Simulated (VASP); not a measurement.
# Al3BP2 (P1) in VASP: single point with PBE

Aim: the single point of Al3BP2 with PBE.

Everything below comes from runs of VASP 6.6.1. Logs are shortened: lines on timing, memory, paths and dates and some standing lists are left out, and cuts for length are marked.

### 1 The cell of the first run

The typed cell holds 12 atoms: a = 3.772 Å, b = 5.077 Å, c = 13.009 Å, α = 96.65°, β = 98.20°, γ = 111.77°.

### 2 Single point, PBE

Contents of INCAR:

```
PREC = Accurate ; ENCUT = 520
EDIFF = 1E-7 ; ISMEAR = 0
SIGMA = 0.1 ; LREAL = F
LASPH = T ; NELM = 60
ALGO = Normal ; ISIF = 2
LWAVE = F ; LCHARG = F
GGA = PE ; NBANDS = 34
```

Contents of KPOINTS:

```
regular mesh
0
Gamma
  6 4 1
```

Contents of POSCAR:

```
Al3BP2
1.0
    3.7712807843     -0.0556321607     -0.0594900752
   -1.8179352376      4.7341972029     -0.2461202765
   -1.6769826947     -1.5931048659     12.8012310640
Al B P
6 2 4
Direct
    0.3913870301      0.6638246300      0.6823841349
    0.7453698904      0.1634902399      0.1810713749
    0.2064938784      0.0443437911      0.8671951350
    0.4987431381      0.5501323441      0.3654507823
    0.2750347061      0.4637119444      0.0621903504
    1.0392280056      0.9574325112      0.5621897960
   -0.0023344516     -0.1518077692      0.7110812766
    0.3520211329      0.3483531467      0.2098666875
    0.7349649474      0.5227121646      0.9477471524
    0.0262394118      0.4598026038      0.4800746332
    0.5327868245      1.0263847917      0.4493793440
    0.7000654865      0.9516196017      0.9813693329
```

Potentials or basis: VASP PAW PBE potentials, release 64 (Al, B, P).

Command:

```console
$ cat potpaw_PBE.64/Al/POTCAR potpaw_PBE.64/B/POTCAR potpaw_PBE.64/P/POTCAR > POTCAR
$ mpirun -np 1 vasp_std > vasp.out
```

OUTCAR:

```text
PREC = Accurate
   ENCUT = 520
   EDIFF = 1E-7
   ISMEAR = 0
   LREAL = F
   LASPH = T
   NELM = 60
   ISIF = 2
   GGA = PE

 ion  position               nearest neighbor table
   1  0.391  0.664  0.682-   7 2.08   7 2.08  10 2.68   6 2.80   6 3.09   3 3.23
   2  0.745  0.163  0.181-   8 2.08   8 2.08  12 2.65   5 2.81   5 3.10   4 3.24
   3  0.206  0.044  0.867-   7 2.06  12 2.43   9 2.49  12 2.53   9 2.99   5 3.03   1 3.23
   4  0.499  0.550  0.365-   8 2.06  10 2.43  11 2.48  10 2.53   6 3.02  11 3.03   2 3.24
   5  0.275  0.464  0.062-   8 2.08   9 2.40   9 2.48  12 2.67   2 2.81  12 2.82   3 3.03   2 3.10

   6  0.039  0.957  0.562-   7 2.09  11 2.40  11 2.48  10 2.61   1 2.80  10 2.89   4 3.02   1 3.09

   7  0.998  0.848  0.711-   3 2.06   1 2.08   1 2.08   6 2.09
   8  0.352  0.348  0.210-   4 2.06   2 2.08   2 2.08   5 2.08
   9  0.735  0.523  0.948-  12 2.23   5 2.40   5 2.48   3 2.49  12 2.94   3 2.99
  10  0.026  0.460  0.480-  11 2.24   4 2.43   4 2.53   6 2.61   1 2.68   6 2.89  11 2.91
  11  0.533  0.026  0.449-  10 2.24   6 2.40   6 2.48   4 2.48  10 2.91   4 3.03
  12  0.700  0.952  0.981-   9 2.23   3 2.43   3 2.53   2 2.65   5 2.67   5 2.82   9 2.94

  LATTYP: Found a triclinic cell.
 ALAT       =     5.0791660109
 B/A-ratio  =     0.7426731508
 C/A-ratio  =     2.5346459273
 COS(alpha) =     0.0026198411
 COS(beta)  =     0.1706194238
 COS(gamma) =     0.3718543490

  Lattice vectors:

 A1 = (  -1.9533455467,  -4.6785650422,   0.3056103517)
 A2 = (  -3.7712807843,   0.0556321607,   0.0594900752)
 A3 = (  -0.2763628520,  -3.0854601763, -12.4956207123)

Analysis of symmetry for initial positions (statically):
=====================================================================
 Subroutine PRICEL returns:
 Original cell was already a primitive cell.

 Routine SETGRP: Setting up the symmetry group for a
 triclinic supercell.

 Subroutine GETGRP returns: Found  1 space group operations
 (whereof  1 operations were pure point group operations)
 out of a pool of  2 trial point group operations.

The static configuration has the point symmetry C_1 .

Analysis of symmetry for dynamics (positions and initial velocities):
=====================================================================
 Subroutine PRICEL returns:
 Original cell was already a primitive cell.

 Routine SETGRP: Setting up the symmetry group for a
 triclinic supercell.

 Subroutine GETGRP returns: Found  1 space group operations
[... 122 lines left out ...]
   PSTRESS=    0.0 pullay stress
   NELECT =      44.0000    total number of electrons
   NUPDOWN=      -1.0000    fix difference up-down
   EMIN   =  10.00;   EMAX   =-10.00  energy-range for DOS
   EFERMI =   0.00;   METHOD = LEGACY
   ISMEAR =     0;   SIGMA  =   0.10  broadening in eV -4-tet -1-fermi 0-gaus
   EFERMI_NEDOS =   21; number of points for ismear=-14 and -15
   IALGO  =     38    algorithm
   IMIX   =      4    mixing-type and parameters
     AMIX     =   0.40;   BMIX     =  1.00
     AMIX_MAG =   1.60;   BMIX_MAG =  1.00
  volume/ion in A,a.u.               =      18.76       126.59
  Fermi-wavevector in a.u.,A,eV,Ry     =   0.950078  1.795388 12.281285  0.902649
  Thomas-Fermi vector in A             =   2.078421
   LORBIT       =      0    0 simple, 1 ext, 2 COOP (PROOUT), +10 PAW based schemes
   GGA     = PE    functional components
   LHFCALC =     F    Hartree Fock is set to
   AEXX    =    0.0000 exact exchange contribution
   IVDW    =     0    specifies the selected vdW correction
   LEPSILON=     F    determine dielectric tensor
   LRPA    =     F    only Hartree local field effects (RPA)
 non-spin polarized calculation
 Gauss-broadening in eV      SIGMA  =   0.10
  energy-cutoff  :      520.00
  volume of cell :      225.11
 maximum number of plane-waves:      6084
   NGX = 15   NGY = 19   NGZ = 49

 number of electron      44.0000001 magnetization

 Free energy of the ion-electron system (eV)
  ---------------------------------------------------
  ext. energy  EPLUGINS =         0.00000000
  ---------------------------------------------------
  free energy    TOTEN  =       -56.10339730 eV

  energy without entropy =      -56.10334527  energy(sigma->0) =      -56.10337129

 E-fermi :   5.0135     XC(G=0):  -9.2770

 val. band max:        4.7740504421   @ k =   0.1667   0.0000   0.0000
 cond. band min:       5.2297361790   @ k =   0.5000   0.0000   0.0000
 fundamental gap:      0.4556857369
 Fermi energy:         5.0134632069

 k-point     1 :       0.0000    0.0000    0.0000
  band No.  band energies     occupation
      1      -8.3939      2.00000
      2      -8.3320      2.00000
      3      -3.8729      2.00000
      4      -3.4132      2.00000
      5      -3.0589      2.00000
      6      -2.8641      2.00000
[... 507 lines left out ...]
     33      10.1049      0.00000
     34      10.2536      0.00000

------------------------ aborting loop because EDIFF is reached ----------------------------------------

  FORCE on cell =-STRESS in cart. coord.  units (eV):
  Direction    XX          YY          ZZ          XY          YZ          ZX
  --------------------------------------------------------------------------------------
  -------------------------------------------------------------------------------------
  Total       -0.2027715     -0.3278751     -0.1431682     -0.0010202     -0.0232331      0.0151786
  in kB       -1.4431742     -2.3335663     -1.0189629     -0.0072607     -0.1653558      0.1080300
  external PRESSURE =      -1.5985678 kB  Pullay stress =       0.0000000 kB

 VOLUME and BASIS-vectors are now :
 -----------------------------------------------------------------------------
  energy-cutoff  :      520.00
  volume of cell :      225.11
      direct lattice vectors                 reciprocal lattice vectors
     3.771280784 -0.055632161 -0.059490075     0.267473222  0.105212244  0.048133035
    -1.817935238  4.734197203 -0.246120277     0.003584588  0.214014592  0.027103564
    -1.676982695 -1.593104866 12.801231064     0.001311924  0.004603652  0.078862273

 POSITION                                       TOTAL-FORCE (eV/Angst)
 -----------------------------------------------------------------------------------
     -0.87511      2.03379      8.54869         0.002204     -0.001228      0.005517
      2.21013      0.44406      2.23336        -0.003257     -0.001297      0.002213
     -0.75614     -1.18309     11.07797        -0.001512      0.011371      0.008842
      0.26794      1.99449      4.51315        -0.000311     -0.003684      0.016443
      0.08994      2.08093      0.66562         0.000403     -0.000932     -0.014587
     -2.53539      3.63486      6.95874        -0.004620      0.011463     -0.011781
      1.02805      2.82718      8.83461         0.000750      0.000468     -0.000687
      0.34234      1.29525      2.57987        -0.001249     -0.005417     -0.017317
      0.23215      0.92387     11.95996        -0.039530      0.047768      0.003759
     -1.54201      1.41053      6.03082        -0.010858     -0.046169     -0.006011
      1.20772     -0.62064      5.71442         0.016543      0.038725      0.003828
     -0.73558      2.90278     12.28688         0.041437     -0.051068      0.009781
 -----------------------------------------------------------------------------------
    total drift:                               -0.000076     -0.000160     -0.000151

  FREE ENERGIE OF THE ION-ELECTRON SYSTEM (eV)
  ---------------------------------------------------
  free  energy   TOTEN  =       -56.1033973020 eV

  energy  without entropy=      -56.1033452697  energy(sigma->0) =      -56.10337129
```

OSZICAR:

```text
N       E                     dE             d eps       ncg     rms          rms(c)
DAV:   1     0.111371704585E+03    0.11137E+03   -0.16820E+04   952   0.107E+03
DAV:   2    -0.504077720113E+02   -0.16178E+03   -0.15142E+03  1162   0.160E+02
DAV:   3    -0.623811539520E+02   -0.11973E+02   -0.11791E+02  1230   0.420E+01
DAV:   4    -0.626397955212E+02   -0.25864E+00   -0.25790E+00  1208   0.706E+00
DAV:   5    -0.626474413084E+02   -0.76458E-02   -0.76426E-02  1344   0.123E+00    0.136E+01
DAV:   6    -0.559681600698E+02    0.66793E+01   -0.18715E+01  1110   0.179E+01    0.703E+00
DAV:   7    -0.561765070760E+02   -0.20835E+00   -0.49768E+00  1184   0.772E+00    0.337E+00
DAV:   8    -0.561131612494E+02    0.63346E-01   -0.47218E-01  1144   0.288E+00    0.142E+00
DAV:   9    -0.561033027265E+02    0.98585E-02   -0.13710E-01  1128   0.146E+00    0.315E-01
DAV:  10    -0.561029885904E+02    0.31414E-03   -0.15162E-02  1142   0.465E-01    0.172E-01
DAV:  11    -0.561032500798E+02   -0.26149E-03   -0.10011E-03  1272   0.130E-01    0.122E-01
DAV:  12    -0.561033176924E+02   -0.67613E-04   -0.24565E-04  1152   0.551E-02    0.721E-02
DAV:  13    -0.561033975246E+02   -0.79832E-04   -0.18359E-04  1040   0.587E-02    0.226E-02
DAV:  14    -0.561033950847E+02    0.24399E-05   -0.14187E-05  1200   0.173E-02    0.911E-03
DAV:  15    -0.561033969568E+02   -0.18722E-05   -0.36772E-06  1080   0.706E-03    0.326E-03
DAV:  16    -0.561033972562E+02   -0.29942E-06   -0.41013E-07  1208   0.259E-03    0.114E-03
DAV:  17    -0.561033973020E+02   -0.45770E-07   -0.21789E-07   888   0.186E-03
   1 F= -.56103397E+02 E0= -.56103371E+02  d E =-.520323E-04
```

stdout:

```text
POSCAR found type information on POSCAR AlB P
 POSCAR found :  3 types and      12 ions
 scaLAPACK will be used
 LDA part: xc-table for (Slater+PW92), standard interpolation
 POSCAR, INCAR and KPOINTS ok, starting setup
 FFT: planning ... GRIDC
 FFT: planning ... GRID_SOFT
 FFT: planning ... GRID
 WAVECAR not read
 entering main loop
```

Wall time 2 min (1 thread of Intel Xeon Platinum 8259CL at 2.50GHz (Skylake/Cascade Lake), shared host); peak memory 0.35 GiB.

Results:

```yaml
Free_energy: -56.1034 eV
Pressure: -0.2 GPa
Largest_force: 0.066 eV/Å
Band_gap_on_the_k_mesh: 0.46 eV, indirect (least direct gap 0.77 eV)
```

Forces in eV/Å, atoms in the order of the input:
```
Al   0.002 -0.001  0.006
Al  -0.003 -0.001  0.002
Al  -0.002  0.011  0.009
Al   0.000 -0.004  0.016
Al   0.000 -0.001 -0.015
Al  -0.005  0.011 -0.012
B    0.001  0.000 -0.001
B   -0.001 -0.005 -0.017
P   -0.040  0.048  0.004
P   -0.011 -0.046 -0.006
P    0.017  0.039  0.004
P    0.041 -0.051  0.010
```

Stress tensor (GPa, compression positive):
```
-0.14  0.00  0.01
 0.00 -0.23 -0.02
 0.01 -0.02 -0.10
```

Caveat: the k points lie up to 0.50 Å⁻¹ apart. A k mesh can miss the band edges.
